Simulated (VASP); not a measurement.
CdS (wurtzite): the cohesive energy from VASP (plane waves, PAW) at several levels of theory. Atoms are spin-polarised in a large box without symmetry, with the spin fixed by Hund's rule, and may not be in the lowest state of each functional; no zero-point energy is added.

| level | cohesive energy (eV/atom) | error against measurement |
|---|---|---|
| LDA | 3.35 | +16.6 % |
| PBE | 2.53 | -11.8 % |
| PBEsol | 2.89 | +0.8 % |
| r2SCAN | 2.77 | -3.6 % |

Measured: 2.87 eV/atom at 0 K (as given by CRC Handbook of Chemistry and Physics, Standard Thermodynamic Properties of Chemical Substances; atomisation enthalpy at 298 K (2.855) less the gas atoms' H298-H0 (0.067), plus the solid's thermal (0.051) and zero-point (0.031) energy from a Debye model with theta = 317 K fitted to S(298) = 64.9 J/(mol K); atoms in their measured spin-orbit ground levels; the uncertainty is an estimate of this correction alone).

The cell of the LDA run:

```yaml
crystal:
  lattice:
    - [2.04426, -3.54075, 0.00000]
    - [2.04426, 3.54075, 0.00000]
    - [0.00000, 0.00000, 6.64606]
  atoms:
    - { symbol: Cd, position: [0.66667, 0.33333, 0.50005] }
    - { symbol: Cd, position: [0.33333, 0.66667, 0.00005] }
    - { symbol: S, position: [0.66667, 0.33333, 0.87695] }
    - { symbol: S, position: [0.33333, 0.66667, 0.37695] }
```

Only levels that ran to the end are used. Left out are those held back, those with too coarse a band path, GW runs whose mesh misses a band edge, hybrids' fits of cells that aren't cubic and levels without matching references; a question may draw on a part of the rest.
